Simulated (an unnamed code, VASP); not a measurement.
# Ca in two plane-wave programs

One calculation is typed for both programs; each brings its own data sets and cutoff. How far apart do they land?

Program: the unnamed code. Level of theory: plane waves, with VASP 6.6.1 beside it; single point at PBEsol. Results are calculated unless marked as measured.

In doubt: too few empty bands were carried, so the values of those runs are not to be relied on.

## 1. The starting structure

The cell holds 64 atoms: 64 Ca. Its edges and angles: a = 15.432 Å, b = 15.432 Å, c = 15.432 Å, α = 60.0°, β = 60.0°, γ = 60.0°. It derives from Ca.

## 2. The unnamed code: single point, PBEsol

The unnamed code runs on its default PAW (the set named soft_2) files.

With cell and atoms fixed, the geometry can't cause a difference; cores, projectors, grids and the points listed under the comparison can.

Contents of input.yaml:

```yaml
crystal:
  lattice:
    - [0.0, 10.91218806, 10.91218806]
    - [10.91218806, 0.0, 10.91218806]
    - [10.91218806, 10.91218806, 0.0]
  atoms:
    - { symbol: Ca, position: [0.0, 0.0, 0.0] }
    - { symbol: Ca, position: [0.0, 0.0, 0.25] }
    - { symbol: Ca, position: [0.0, 0.0, 0.5] }
    - { symbol: Ca, position: [0.0, 0.0, 0.75] }
    - { symbol: Ca, position: [0.0, 0.25, 0.0] }
    - { symbol: Ca, position: [0.0, 0.25, 0.25] }
    - { symbol: Ca, position: [0.0, 0.25, 0.5] }
    - { symbol: Ca, position: [0.0, 0.25, 0.75] }
    - { symbol: Ca, position: [0.0, 0.5, 0.0] }
    - { symbol: Ca, position: [0.0, 0.5, 0.25] }
    - { symbol: Ca, position: [0.0, 0.5, 0.5] }
    - { symbol: Ca, position: [0.0, 0.5, 0.75] }
    - { symbol: Ca, position: [0.0, 0.75, 0.0] }
    - { symbol: Ca, position: [0.0, 0.75, 0.25] }
    - { symbol: Ca, position: [0.0, 0.75, 0.5] }
    - { symbol: Ca, position: [0.0, 0.75, 0.75] }
    - { symbol: Ca, position: [0.25, 0.0, 0.0] }
    - { symbol: Ca, position: [0.25, 0.0, 0.25] }
    - { symbol: Ca, position: [0.25, 0.0, 0.5] }
    - { symbol: Ca, position: [0.25, 0.0, 0.75] }
    - { symbol: Ca, position: [0.25, 0.25, 0.0] }
    - { symbol: Ca, position: [0.25, 0.25, 0.25] }
    - { symbol: Ca, position: [0.25, 0.25, 0.5] }
    - { symbol: Ca, position: [0.25, 0.25, 0.75] }
    - { symbol: Ca, position: [0.25, 0.5, 0.0] }
    - { symbol: Ca, position: [0.25, 0.5, 0.25] }
    - { symbol: Ca, position: [0.25, 0.5, 0.5] }
    - { symbol: Ca, position: [0.25, 0.5, 0.75] }
    - { symbol: Ca, position: [0.25, 0.75, 0.0] }
    - { symbol: Ca, position: [0.25, 0.75, 0.25] }
    - { symbol: Ca, position: [0.25, 0.75, 0.5] }
    - { symbol: Ca, position: [0.25, 0.75, 0.75] }
    - { symbol: Ca, position: [0.5, 0.0, 0.0] }
    - { symbol: Ca, position: [0.5, 0.0, 0.25] }
    - { symbol: Ca, position: [0.5, 0.0, 0.5] }
    - { symbol: Ca, position: [0.5, 0.0, 0.75] }
    - { symbol: Ca, position: [0.5, 0.25, 0.0] }
    - { symbol: Ca, position: [0.5, 0.25, 0.25] }
    - { symbol: Ca, position: [0.5, 0.25, 0.5] }
    - { symbol: Ca, position: [0.5, 0.25, 0.75] }
    - { symbol: Ca, position: [0.5, 0.5, 0.0] }
    - { symbol: Ca, position: [0.5, 0.5, 0.25] }
    - { symbol: Ca, position: [0.5, 0.5, 0.5] }
    - { symbol: Ca, position: [0.5, 0.5, 0.75] }
    - { symbol: Ca, position: [0.5, 0.75, 0.0] }
    - { symbol: Ca, position: [0.5, 0.75, 0.25] }
    - { symbol: Ca, position: [0.5, 0.75, 0.5] }
    - { symbol: Ca, position: [0.5, 0.75, 0.75] }
    - { symbol: Ca, position: [0.75, 0.0, 0.0] }
    - { symbol: Ca, position: [0.75, 0.0, 0.25] }
    - { symbol: Ca, position: [0.75, 0.0, 0.5] }
    - { symbol: Ca, position: [0.75, 0.0, 0.75] }
    - { symbol: Ca, position: [0.75, 0.25, 0.0] }
    - { symbol: Ca, position: [0.75, 0.25, 0.25] }
    - { symbol: Ca, position: [0.75, 0.25, 0.5] }
    - { symbol: Ca, position: [0.75, 0.25, 0.75] }
    - { symbol: Ca, position: [0.75, 0.5, 0.0] }
    - { symbol: Ca, position: [0.75, 0.5, 0.25] }
    - { symbol: Ca, position: [0.75, 0.5, 0.5] }
    - { symbol: Ca, position: [0.75, 0.5, 0.75] }
    - { symbol: Ca, position: [0.75, 0.75, 0.0] }
    - { symbol: Ca, position: [0.75, 0.75, 0.25] }
    - { symbol: Ca, position: [0.75, 0.75, 0.5] }
    - { symbol: Ca, position: [0.75, 0.75, 0.75] }
hamiltonian:
  xc: pbesol
  pseudopotentials: { kind: paw }
kpoints:
  mp_grid: { grid: [3, 3, 3] }
scf:
  occupations: { method: methfessel_paxton, width: 0.2 }
  n_extra_bands: 20
output:
  forces: true
  stress: true
  eigenvalues: true
```

Launch:

```
$ dft run input.yaml --threads 16 --pin off --max-ram 36864MiB --backend cpu --events-out ev --progress --plain --runs-dir out
```

Numbers of over 12 decimals in the logs are rounded to 6 here.

The log of the run:

```text
scf.n_extra_bands = 20 over 320 filled bands (N_el = 640.0): the run solves 340 bands
Engine: dft, x86_64-unknown-linux-gnu
Pseudopotentials: kind: paw
Pseudopotential: Ca, paw, valence charge 10, recommended cutoff 420 eV (normal), Ca.paw
Functional definition: PBEsol
  exchange = pbesol_x
  correlation = pbesol_c
Crystal: 64 atoms, lattice volume = 2598.756 Å³
Basis set: ecut = 420 eV, 50701 PW (Γ), exchange–correlation on 216×216×216 points (8 copies of the dense FFT grid, shifted against one another)
Bands: 340, of which v1, the nominal top of the filled ones, is band 320 counted from 1 (319 counted from 0)
Symmetry: 3072 space group operations
Space group: Fm-3m (ITA 225), of the structure as read, at distance tolerance 1.4e-4 Å
k-points: 4 of 27
Non-local potential: Ca, projectors of the file, l = 0: 3, l = 1: 2, l = 2: 2
PAW form: soft (Blöchl's): semilocal exchange-correlation on the pseudo side does not see the compensation charge
PAW frozen core: Ca, regenerated for the run's functional, and the local potential with it (the file was generated under x = pbe(κ = 0.804, μ = 0.219515), c = pbe(β = 0.066725))
PAW one-centre angular grid: Ca, 110 points (default); XC on 64 Gauss nodes
Initial density: superposition of atomic densities (neutral atoms: chi_scale 0, normalization atom), corrected by the library's trained network
Initial wavefunctions: pseudopotential atomic-orbital guess
Functional: x = pbesol(κ = 0.804, μ = 0.123457), c = pbesol(β = 0.046)
SCF iter   1: F=—  HF=-114798.866518 eV  |F-HF|=—  |Δ(HF+E_count)|=         —  Δρ=2.04e-3  dr2=1.00e-1  ethr=1.77e-3  ⟨swp⟩=6.0  Hψ=5051  notcnv=0
preconditioner: auto → Kerker (q_TF=auto, 2.160 Å⁻¹)  [metal: Δε(μ)=0.042 eV  Ē_g=1.625 eV  σ=0.200 eV  W_gap=0.18  n_scr=458 (ndim 8)  ℏωp=8.2 eV  f_vac=0.000  D(μ)=99.03/eV (n_scr^D=820)]
SCF iter   2: F=—  HF=-114798.860067 eV  |F-HF|=—  |Δ(HF+E_count)|=   6.45e-3  S|Δr|=    0.00e0  Δρ=9.84e-4  dr2=2.44e-2  ethr=1.57e-5  ⟨swp⟩=3.8  Hψ=3366  notcnv=0
SCF iter   3: F=—  HF=-114798.853018 eV  |F-HF|=—  |Δ(HF+E_count)|=   7.05e-3  S|Δr|=    0.00e0  Δρ=2.00e-4  dr2=9.04e-4  ethr=3.81e-6  ⟨swp⟩=2.0  Hψ=2402  notcnv=0
SCF iter   4: F=—  HF=-114798.852896 eV  |F-HF|=—  |Δ(HF+E_count)|=   1.22e-4  S|Δr|=    0.00e0  Δρ=2.43e-5  dr2=7.98e-6  ethr=1.41e-7  ⟨swp⟩=2.2  Hψ=1698  notcnv=0
SCF iter   5: F=—  HF=-114798.851519 eV  |F-HF|=—  |Δ(HF+E_count)|=   1.38e-3  S|Δr|=    0.00e0  Δρ=6.97e-6  dr2=1.77e-6  ethr=1.25e-9  ⟨swp⟩=4.5  Hψ=3242  notcnv=0
SCF iter   6: F=-114798.851519 eV  HF=-114798.851519 eV  |F-HF|=1.10e-8  |Δ(HF+E_count)|=   1.02e-7  S|Δr|=    0.00e0  Δρ=1.38e-6  dr2=5.08e-8  ethr=1.56e-11  ⟨swp⟩=5.5  Hψ=5698  notcnv=0
WARN: the bands leave out some 6.628e-3 electrons a cell, over the threshold 1e-3 (by scf.eigensolver.empty_state_threshold): the first level above them, at 5.5598 eV, would hold -1.200e-2 of 2 at k-index 0, k = (0.0000, 0.0000, 0.0000) — raise scf.n_extra_bands (try 384 bands in all)
SCF 1 converged in 6 iterations: F = -114798.851519 eV  dr2 = 5.08e-8
  greatest PAW one-centre occupation: 0.996 electrons in one spin orbital (limit 2), on the Ca atom at site 63 (counted from 0), in its partial waves of l = 0
SCF converged after 6 iterations
Stability not checked: this state was not tested for a lower state beside it, because cold or Methfessel-Paxton smearing, or corrected tetrahedra, fill the levels in a way that the test cannot read (fill_not_monotonic; see scf.lower_state_search)
Free energy (F): -114798.851519 eV
Harris-Foulkes:  -114798.851519 eV  (|F-HF|=1.10e-8)
Internal energy: -114798.559494 eV  (E = F + TS)
E sigma→0 (E₀):  -114798.778513 eV
Entropy (-TS):   -0.292025 eV (-4.563 meV/atom)
Fermi energy:    5.142637 eV
--- Per-component energies (eV) ---
  E_band       = -10986.183159
  E_kinetic    = 17633.293681
  E_local      = -53585.603061  (includes V_loc(G=0)·N_el)
  E_nonlocal   = 4142.357824
  E_hartree    = 17870.662275
  E_xc         = -8595.590556
  E_vxc        = -10769.732173  (∫ρ·V_xc dr)
  E_paw        = -53550.314014  (= ΣΔE_a)
  E_vpaw       = -4147.825624  (= ΣTr[D̂ρ^β])
  E_aug_tail   = -0.000361  (compensation charges beyond the density's cutoff)
  E_ewald      = -38720.968119
  E_core_change = 7.602836  (= ΣΔE_core)
  E_smearing   = -0.292025  (= −TS)
  E_closure    = 0.000000  (closes the sum)
  Σ components = -114798.851519   (vs F -114798.851519, Δ=0.00e0)
--- Forces (eV/Å), atoms counted from 1 ---
  atom   1  Ca    -0.00000000     0.00000000    -0.00000000
  atom   2  Ca    -0.00000000     0.00000000    -0.00000000
  atom   3  Ca    -0.00000000     0.00000000    -0.00000000
  atom   4  Ca     0.00000000    -0.00000000     0.00000000
  atom   5  Ca    -0.00000000     0.00000000     0.00000000
  atom   6  Ca    -0.00000000     0.00000000    -0.00000000
  atom   7  Ca     0.00000000    -0.00000000     0.00000000
  atom   8  Ca    -0.00000000    -0.00000000     0.00000000
  atom   9  Ca     0.00000000     0.00000000    -0.00000000
  atom  10  Ca     0.00000000    -0.00000000    -0.00000000
  atom  11  Ca     0.00000000     0.00000000    -0.00000000
  atom  12  Ca    -0.00000000    -0.00000000    -0.00000000
  atom  13  Ca     0.00000000    -0.00000000    -0.00000000
  atom  14  Ca    -0.00000000    -0.00000000    -0.00000000
  atom  15  Ca    -0.00000000    -0.00000000     0.00000000
  atom  16  Ca    -0.00000000     0.00000000    -0.00000000
  atom  17  Ca    -0.00000000     0.00000000    -0.00000000
  atom  18  Ca    -0.00000000     0.00000000    -0.00000000
  atom  19  Ca    -0.00000000     0.00000000     0.00000000
  atom  20  Ca    -0.00000000     0.00000000     0.00000000
  atom  21  Ca    -0.00000000     0.00000000     0.00000000
  atom  22  Ca     0.00000000     0.00000000     0.00000000
  atom  23  Ca     0.00000000    -0.00000000    -0.00000000
  atom  24  Ca    -0.00000000    -0.00000000     0.00000000
[...]
atom  57  Ca     0.00000000     0.00000000    -0.00000000
  atom  58  Ca     0.00000000    -0.00000000    -0.00000000
  atom  59  Ca     0.00000000     0.00000000    -0.00000000
  atom  60  Ca    -0.00000000    -0.00000000    -0.00000000
  atom  61  Ca    -0.00000000    -0.00000000    -0.00000000
  atom  62  Ca    -0.00000000    -0.00000000    -0.00000000
  atom  63  Ca    -0.00000000    -0.00000000     0.00000000
  atom  64  Ca    -0.00000000    -0.00000000    -0.00000000
  max |Σ_I F_I| component: 2.42e-22 eV/Å
--- Stress (GPa, compression-positive) ---
       -0.019450       0.000000      -0.000000
       -0.000000      -0.019450      -0.000000
       -0.000000      -0.000000      -0.019450
  P = ⅓ Tr σ = -0.0194 GPa (-0.194 kbar)
--- Band table (eV) ---
  k-point 0: bands = [... 316 lower, 5.0155, 5.0155, 5.3220, 5.3220, 5.3220, 5.3220, 5.3220, 5.3220, ... 16 higher]
  k-point 1: bands = [... 316 lower, 5.0966, 5.1062, 5.1062, 5.1062, 5.1810, 5.1810, 5.1810, 5.1810, ... 16 higher]
  k-point 2: bands = [... 316 lower, 5.0816, 5.0816, 5.1048, 5.1048, 5.1962, 5.1962, 5.1962, 5.1962, ... 16 higher]
  k-point 3: bands = [... 316 lower, 5.0375, 5.0375, 5.1515, 5.1515, 5.1568, 5.1568, 5.1822, 5.1822, ... 16 higher]
```

Run time: 9.5 s. Hardware: 16 threads of AMD EPYC 9R45, shared host; peak memory 15 GiB.

The column dr2 measures how far the density is from self-consistency, as an energy; F and HF (Harris–Foulkes) agree once it is small.

The run ends at a pressure of -0.02 GPa.

## 3. VASP: single point, PBEsol

The same cell, functional, mesh and smearing now go to VASP, with its own data sets and cutoff.

Lines of VASP's logs that name or quote its potential files are left out.

Contents of INCAR:

```
SYSTEM = Ca
PREC = Normal
ENCUT = 300
EDIFF = 1E-05
NELM = 120
ISMEAR = 1
SIGMA = 0.2
LREAL = Auto
ALGO = Fast
GGA = PS
NBANDS = 304
LORBIT = 11
LWAVE = .FALSE.
LCHARG = .FALSE.
KPAR = 4
NCORE = 2
```

Contents of POSCAR:

```
Ca
1.0
    0.0000000000     10.9121880600     10.9121880600
   10.9121880600      0.0000000000     10.9121880600
   10.9121880600     10.9121880600      0.0000000000
Ca
64
Direct
    0.0000000000      0.0000000000      0.0000000000
    0.0000000000      0.0000000000      0.2500000000
    0.0000000000      0.0000000000      0.5000000000
    0.0000000000      0.0000000000      0.7500000000
    0.0000000000      0.2500000000      0.0000000000
    0.0000000000      0.2500000000      0.2500000000
    0.0000000000      0.2500000000      0.5000000000
    0.0000000000      0.2500000000      0.7500000000
    0.0000000000      0.5000000000      0.0000000000
    0.0000000000      0.5000000000      0.2500000000
    0.0000000000      0.5000000000      0.5000000000
    0.0000000000      0.5000000000      0.7500000000
    0.0000000000      0.7500000000      0.0000000000
    0.0000000000      0.7500000000      0.2500000000
    0.0000000000      0.7500000000      0.5000000000
    0.0000000000      0.7500000000      0.7500000000
    0.2500000000      0.0000000000      0.0000000000
    0.2500000000      0.0000000000      0.2500000000
    0.2500000000      0.0000000000      0.5000000000
    0.2500000000      0.0000000000      0.7500000000
    0.2500000000      0.2500000000      0.0000000000
    0.2500000000      0.2500000000      0.2500000000
    0.2500000000      0.2500000000      0.5000000000
    0.2500000000      0.2500000000      0.7500000000
    0.2500000000      0.5000000000      0.0000000000
    0.2500000000      0.5000000000      0.2500000000
    0.2500000000      0.5000000000      0.5000000000
    0.2500000000      0.5000000000      0.7500000000
    0.2500000000      0.7500000000      0.0000000000
    0.2500000000      0.7500000000      0.2500000000
    0.2500000000      0.7500000000      0.5000000000
    0.2500000000      0.7500000000      0.7500000000
    0.5000000000      0.0000000000      0.0000000000
    0.5000000000      0.0000000000      0.2500000000
    0.5000000000      0.0000000000      0.5000000000
    0.5000000000      0.0000000000      0.7500000000
    0.5000000000      0.2500000000      0.0000000000
    0.5000000000      0.2500000000      0.2500000000
    0.5000000000      0.2500000000      0.5000000000
    0.5000000000      0.2500000000      0.7500000000
    0.5000000000      0.5000000000      0.0000000000
    0.5000000000      0.5000000000      0.2500000000
    0.5000000000      0.5000000000      0.5000000000
    0.5000000000      0.5000000000      0.7500000000
    0.5000000000      0.7500000000      0.0000000000
    0.5000000000      0.7500000000      0.2500000000
    0.5000000000      0.7500000000      0.5000000000
    0.5000000000      0.7500000000      0.7500000000
    0.7500000000      0.0000000000      0.0000000000
    0.7500000000      0.0000000000      0.2500000000
    0.7500000000      0.0000000000      0.5000000000
    0.7500000000      0.0000000000      0.7500000000
    0.7500000000      0.2500000000      0.0000000000
    0.7500000000      0.2500000000      0.2500000000
    0.7500000000      0.2500000000      0.5000000000
    0.7500000000      0.2500000000      0.7500000000
    0.7500000000      0.5000000000      0.0000000000
    0.7500000000      0.5000000000      0.2500000000
    0.7500000000      0.5000000000      0.5000000000
    0.7500000000      0.5000000000      0.7500000000
    0.7500000000      0.7500000000      0.0000000000
    0.7500000000      0.7500000000      0.2500000000
    0.7500000000      0.7500000000      0.5000000000
    0.7500000000      0.7500000000      0.7500000000
```

Contents of KPOINTS:

```
Automatic mesh
0
Gamma
3 3 3
0 0 0
```

PAW data sets: Ca_pv (PBE family, release 64).

Launch:

```
$ mpirun -np 8 vasp_std
```

The log of the run:

```text
[banner, memory and clock lines left out]
running    8 mpi-ranks, on    1 nodes
[...]
|                                                                             |
|               ----> ADVICE to this user running VASP <----                  |
|                                                                             |
|     You enforced a specific xc type in the INCAR file but a different       |
|     [... a line on the potential file left out ...]
|     I HOPE YOU KNOW WHAT YOU ARE DOING!                                     |
|                                                                             |

 LDA part: xc-table for (Slater+PW92), standard interpolation
 POSCAR, INCAR and KPOINTS ok, starting setup
[...]
entering main loop
       N       E                     dE             d eps       ncg     rms          rms(c)
DAV:   1     0.517706593013E+04    0.51771E+04   -0.14159E+05  2584   0.177E+03
DAV:   2     0.954847353633E+03   -0.42222E+04   -0.41979E+04  2432   0.510E+02
DAV:   3    -0.100966634225E+02   -0.96494E+03   -0.94686E+03  2704   0.230E+02
DAV:   4    -0.123657574137E+03   -0.11356E+03   -0.10729E+03  3176   0.793E+01
[...]
RMM:  11    -0.135796034130E+03   -0.34261E-02   -0.32782E-02  4094   0.114E-01    0.277E-02
RMM:  12    -0.135797421956E+03   -0.13878E-02   -0.13659E-02  4095   0.647E-02    0.121E-02
RMM:  13    -0.135797970387E+03   -0.54843E-03   -0.54233E-03  3140   0.385E-02    0.111E-02
WARNING in EDDRMM: call to ZHEGV failed, returncode =   6  3    233
RMM:  14    -0.135798172662E+03   -0.20228E-03   -0.19944E-03  2548   0.240E-02    0.524E-03
RMM:  15    -0.135798227414E+03   -0.54752E-04   -0.53116E-04  2314   0.194E-02    0.252E-03
RMM:  16    -0.135798229092E+03   -0.16787E-05   -0.67508E-05  2327   0.135E-02
   1 F= -.13579823E+03 E0= -.13570272E+03  d E =-.286532E+00
```

Parts of OUTCAR (step 3):

```text
  Total       -0.6459162     -0.6459162     -0.6459162      0.0000000     -0.0000000      0.0000000
  in kB       -0.3982183     -0.3982183     -0.3982183      0.0000000     -0.0000000      0.0000000
  external PRESSURE =      -0.3982183 kB  Pullay stress =       0.0000000 kB

 POSITION                                       TOTAL-FORCE (eV/Angst)
 -----------------------------------------------------------------------------------
      0.00000      0.00000      0.00000         0.000000      0.000000      0.000000
      2.72805      2.72805      0.00000         0.000000      0.000000     -0.000000
      5.45609      5.45609      0.00000        -0.000000      0.000000     -0.000000
      8.18414      8.18414      0.00000        -0.000000      0.000000     -0.000000
      2.72805      0.00000      2.72805        -0.000000     -0.000000     -0.000000
      5.45609      2.72805      2.72805         0.000000     -0.000000     -0.000000
      8.18414      5.45609      2.72805        -0.000000      0.000000     -0.000000
     10.91219      8.18414      2.72805         0.000000     -0.000000     -0.000000
      5.45609      0.00000      5.45609        -0.000000      0.000000      0.000000
      8.18414      2.72805      5.45609        -0.000000      0.000000      0.000000
     10.91219      5.45609      5.45609        -0.000000      0.000000      0.000000
     13.64024      8.18414      5.45609        -0.000000     -0.000000      0.000000
      8.18414      0.00000      8.18414         0.000000     -0.000000      0.000000
     10.91219      2.72805      8.18414         0.000000     -0.000000      0.000000
[...]
-----------------------------------------------------------------------------------
    total drift:                                0.000000      0.000000      0.000000

  FREE ENERGIE OF THE ION-ELECTRON SYSTEM (eV)
  ---------------------------------------------------
  free  energy   TOTEN  =      -135.7982290925 eV

  energy  without entropy=     -135.5116975183  energy(sigma->0) =     -135.70271857

[... 1 further part left out ...]
```

The run ends at a pressure of -0.04 GPa.

## 4. Differences

Known differences besides the potentials themselves: the data sets hold 640 valence electrons in the unnamed code (default PAW (the set named soft_2) files) and 512 in VASP; the cutoff is 420 eV in the unnamed code and 300 eV in VASP (PREC = Normal, projectors in real space); the unnamed code makes its cores anew for this functional, VASP keeps those of its PBE data sets; VASP leaves aspherical gradient terms in its spheres out (LASPH is not set), the unnamed code keeps them; the unnamed code's log warns that its bands leave out some electrons. Total energies have different zeros and are not compared.

Compared:

```
      quantity  unnamed  VASP  difference
pressure (GPa)   -0.02  -0.04       +0.02
```

## 5. Summary of results

- difference in pressure (single point, PBEsol): 0.020 GPa

In words: The difference in pressure is 0.020 GPa (single point, PBEsol), within the 1 GPa picked in this series as the mark of a large difference. How closely two codes agree says nothing of how well the functional describes the real material.

[Lines on the potential files, build, host, timing and source positions are cut from VASP's logs without a mark.]

[Logs are printed without paths, hosts, clocks, repeated set-up lines and the standing remarks that a program may print on its own settings, such as how far it seeks lower states.]

[Hosts, paths, dates, database ids (printed as entryN), source tags and the programs' standing remarks are cut or masked in the printed files.]

[The remark on too few empty bands rests on warnings of the unnamed-code runs; the VASP runs of these pairs gave none.]
